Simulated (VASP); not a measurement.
Given:

```yaml
crystal:
  lattice:
    - [2.86759, 1.65560, 2.35333]
    - [-2.86759, 1.65560, 2.35333]
    - [0.00000, -3.31120, 2.35333]
  atoms:
    - { symbol: K, position: [0.98668, 0.98668, 0.98668] }
    - { symbol: Nb, position: [0.50087, 0.50087, 0.50087] }
    - { symbol: O, position: [0.96510, 0.47041, 0.47041] }
    - { symbol: O, position: [0.47041, 0.96510, 0.47041] }
    - { symbol: O, position: [0.47041, 0.47041, 0.96510] }
```

These are modified Becke-Johnson potential (mBJ), VASP's PBE PAW potentials (set 64) (plane waves; VASP 6.6.1) values and carry that method's errors. Run with 500 eV cut-off, 4×4×4 Γ-centred mesh, Gaussian smearing of 0.050 eV, potentials K_sv Nb_sv O.

mBJ is a potential without an energy functional, so only the levels count.

Question: Give the energies of bands 12 to 23 at the high-symmetry points, in eV from the valence-band maximum.

Answer: 
```
band      Γ      T     H2      L     S0      F
----  -----  -----  -----  -----  -----  -----
12    -2.04  -4.96  -4.96  -4.76  -4.97  -4.97
13    -2.00  -4.96  -4.96  -2.38  -4.43  -4.43
14    -2.00  -3.94  -3.94  -2.33  -3.61  -3.61
15    -1.28  -3.32  -3.32  -1.74  -2.47  -2.47
16    -1.28  -3.32  -3.32  -1.71  -2.34  -2.34
17    -1.20  -3.16  -3.16  -1.50  -1.37  -1.37
18    -1.06  -0.02  -0.02  -1.29  -1.14  -1.14
19    -1.06  -0.02  -0.02  -1.25  -1.12  -1.12
20    -0.87   0.00   0.00  -0.97  -0.03  -0.03
21     3.18   5.50   5.50   3.31   4.83   4.83
22     3.18   5.79   5.79   4.74   4.85   4.85
23     3.40   5.79   5.79   4.92   5.67   5.67
```

The gap is indirect, 3.18 eV, from the valence maximum at T to the conduction minimum at Γ.

The structure comes from a computed database's KNbO3 entry (R3m); how it stands against other phases isn't given here. It was relaxed first. The cell's shape comes from a PBE relaxation.
